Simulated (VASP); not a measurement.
The system is Ga2SnSe.

```
CELL_PARAMETERS angstrom
3.46933 -1.93600 0.00000
3.46933 1.93600 0.00000
-0.03031 0.00000 7.49291
ATOMIC_POSITIONS crystal
Ga 0.33565 0.33565 0.22783
Ga 0.66745 0.66745 0.74556
Sn 0.99763 0.99763 0.96480
Se 0.66762 0.66762 0.41268
```

The cell was built by a generator and needn't be a form met in nature.

- Program: VASP 6.6.1
- Task: relaxation of cell and atoms
- Functional: PBE
- Potentials or basis: VASP PAW PBE potentials, release 64 (Ga_d, Sn_d, Se)
- Cutoff: 520 eV
- k mesh: 10 × 10 × 6
- Occupations: gaussian, width 0.1 eV
- Spin: no spin polarisation

At the start: pressure 0.4 GPa; volume 25.16 Å³/atom.

**Question.** Where does the relaxation end?

**Answer.** Over 26 steps the energy falls by 3.5 meV/atom and the volume is 25.54 Å³/atom (+1.5 %); space group Cm (No. 8, to 0.05 Å).

Step by step:
```
step  energy change (eV)  largest force (eV/Å)  pressure (GPa)  volume (Å³)
   1              0.0000                0.1127            0.40       100.65
   2             -0.0072                0.1149            0.10       101.57
   3             -0.0089                0.1208           -0.20       102.52
   4             -0.0090                0.1200           -0.17       102.35
   5             -0.0109                0.0948           -0.01       102.10
   6             -0.0117                0.0906            0.13       101.87
   7             -0.0118                0.0893            0.19       101.77
   8             -0.0129                0.0306            0.01       102.19
   9             -0.0129                0.0295           -0.03       102.24
  10             -0.0132                0.0288           -0.01       102.20
  11             -0.0133                0.0308            0.00       102.18
  12             -0.0134                0.0329            0.02       102.14
  13             -0.0134                0.0349            0.03       102.13
  14             -0.0137                0.0212            0.00       102.21
  15             -0.0137                0.0221           -0.06       102.26
  16             -0.0137                0.0314           -0.07       102.35
  17             -0.0138                0.0219           -0.06       102.29
  18             -0.0139                0.0123            0.05       102.08
  19             -0.0139                0.0143            0.02       102.10
  20             -0.0139                0.0123            0.06       102.09
  21             -0.0140                0.0149            0.02       102.20
  22             -0.0140                0.0138            0.01       102.19
  23             -0.0140                0.0147           -0.02       102.20
  24             -0.0140                0.0101            0.03       102.16
  25             -0.0140                0.0078            0.05       102.13
  26             -0.0141                0.0073           -0.02       102.18
```

Final structure:
```
Ga Sn Se
1.0
     3.55471   -1.95047    0.00296
     3.55471    1.95047    0.00296
    -0.02618    0.00000    7.36836
Ga Sn Se
2 1 1
Direct
  0.33410 0.33410 0.22894
  0.67359 0.67359 0.74805
  0.99582 0.99582 0.95981
  0.66484 0.66484 0.41408
```

The PBE cell relaxation behind this (4 atoms in its input) took 17 min of wall time on 4 MPI ranks of Intel Xeon Platinum 8488C (Sapphire Rapids). Command: `mpirun -np 4 vasp_std > vasp.out`. The host was shared with other jobs, which can slow a run.
